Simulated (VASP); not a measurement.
OSZICAR of a VASP run on K₂S (antifluorite):

**OSZICAR**
```
       N       E                     dE             d eps       ncg     rms          rms(c)
DAV:   1     0.158506192725E+03    0.15851E+03   -0.11018E+04   320   0.127E+03
DAV:   2     0.193932641324E+01   -0.15657E+03   -0.15527E+03   368   0.340E+02
DAV:   3    -0.100459977066E+02   -0.11985E+02   -0.11967E+02   568   0.758E+01
DAV:   4    -0.103277036501E+02   -0.28171E+00   -0.28162E+00   480   0.111E+01
DAV:   5    -0.103442576884E+02   -0.16554E-01   -0.16554E-01   520   0.148E+00    0.502E+00
DAV:   6    -0.888485185491E+01    0.14594E+01   -0.43517E+00   416   0.846E+00    0.423E+00
DAV:   7    -0.880467807676E+01    0.80174E-01   -0.12029E+00   408   0.401E+00    0.356E+00
DAV:   8    -0.883616239376E+01   -0.31484E-01   -0.21292E-01   384   0.199E+00    0.464E-01
DAV:   9    -0.884031267149E+01   -0.41503E-02   -0.59748E-02   432   0.101E+00    0.597E-01
DAV:  10    -0.885029416727E+01   -0.99815E-02   -0.13158E-02   320   0.574E-01    0.213E-01
DAV:  11    -0.885227827906E+01   -0.19841E-02   -0.51657E-03   384   0.312E-01    0.529E-02
DAV:  12    -0.885309837278E+01   -0.82009E-03   -0.37329E-03   328   0.236E-01    0.111E-01
DAV:  13    -0.885305245509E+01    0.45918E-04   -0.63476E-04   488   0.788E-02    0.108E-02
DAV:  14    -0.885305917589E+01   -0.67208E-05   -0.88970E-06   312   0.175E-02    0.414E-03
DAV:  15    -0.885306363693E+01   -0.44610E-05   -0.94754E-06   280   0.154E-02    0.354E-03
DAV:  16    -0.885306385629E+01   -0.21936E-06   -0.58177E-07   368   0.391E-03
   1 F= -.88530639E+01 E0= -.88530639E+01  d E =-.885306E+01
```

Problem. Which electronic solver shows in the log?

Solution. It is blocked Davidson (ALGO = Normal, or the opening steps of other solvers). The INCAR had ALGO = Normal.

Problem. Can the final energy be trusted as converged?

Solution. The calculation finished and met its thresholds. It stopped with EDIFF = 1E-6, NELM = 100, NSW = 60 and EDIFFG = -0.02 after 1 ionic step (RPBE GGA, plane waves, VASP's PBE PAW potentials (set 64)).

The compound is K2S in the antifluorite structure. It was relaxed first, which changed the volume by +9 %. The start is the result of an earlier pass.
